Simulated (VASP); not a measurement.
Input for VASP

File KPOINTS:
```
kpoints
0
G
2 5 5
```

POSCAR:
```
GeSe
1
   11.2120893847     0.0000000000     0.0000000000
    0.0000000000     3.8147413017    -0.0000000000
    0.0000000000     0.0000000000     4.5754471056
Ge Se
4 4
Direct
  0.1288398593   0.2500000000   0.1151430262
  0.8711601407   0.7500000000   0.8848569738
  0.3711601407   0.7500000000   0.6151430262
  0.6288398593   0.2500000000   0.3848569738
  0.8503791354   0.2500000000   0.5129937309
  0.1496208646   0.7500000000   0.4870062691
  0.6496208646   0.7500000000   0.0129937309
  0.3503791354   0.2500000000   0.9870062691
```

**INCAR**
```
ALGO=Normal
EDIFF=1E-6
EDIFFG=-0.02
ENCUT=400
IBRION=2
ISIF=3
ISMEAR=0
LASPH=.True.
LCHARG=.False.
LMAXMIX=4
LMIXTAU=.True.
LREAL=.False.
LWAVE=.False.
METAGGA=R2SCAN
NELM=100
NSW=60
PREC=Accurate
SIGMA=0.05
SYSTEM=GeSe
```

POTCAR, in this order: Ge_d Se (PBE.64 set). Program: vasp_std.

**Question.** Translate this r2SCAN calculation to the unnamed code.

**Answer.** One equivalent input (not run):
Unnamed-code input:
```yaml
crystal:
  lattice:
    - [11.2120894, 0.0000000, 0.0000000]
    - [0.0000000, 3.8147413, 0.0000000]
    - [0.0000000, 0.0000000, 4.5754471]
  atoms:
    - { symbol: Ge, position: [0.1288399, 0.2500000, 0.1151430] }
    - { symbol: Ge, position: [0.8711601, 0.7500000, 0.8848570] }
    - { symbol: Ge, position: [0.3711601, 0.7500000, 0.6151430] }
    - { symbol: Ge, position: [0.6288399, 0.2500000, 0.3848570] }
    - { symbol: Se, position: [0.8503791, 0.2500000, 0.5129937] }
    - { symbol: Se, position: [0.1496209, 0.7500000, 0.4870063] }
    - { symbol: Se, position: [0.6496209, 0.7500000, 0.0129937] }
    - { symbol: Se, position: [0.3503791, 0.2500000, 0.9870063] }
kpoints:
  mp_grid: { grid: [2, 5, 5] }
hamiltonian:
  xc: r2scan
  pseudopotentials: { kind: paw }
scf:
  occupations: { method: gaussian, width: 0.05 }
  max_iter: 100
relax:
  max_steps: 60
  f_tol: 0.02
  cell: {}
output: { forces: true, stress: true, eigenvalues: true }
```
Limits of the translation: each code has its own PAW files, so the cut-off isn't converted (ENCUT is set for VASP's; basis.ecutwfc is left out, and the unnamed code then takes the one that its files recommend); the unnamed code stops its SCF on the density residual and VASP on the energy change (EDIFF).

The structure comes from a computed database's GeSe entry (Pnma); how it stands against other phases isn't given here. This run relaxes it. Symmetry was kept, so distortions that lower it aren't found. The start is the result of an earlier pass.
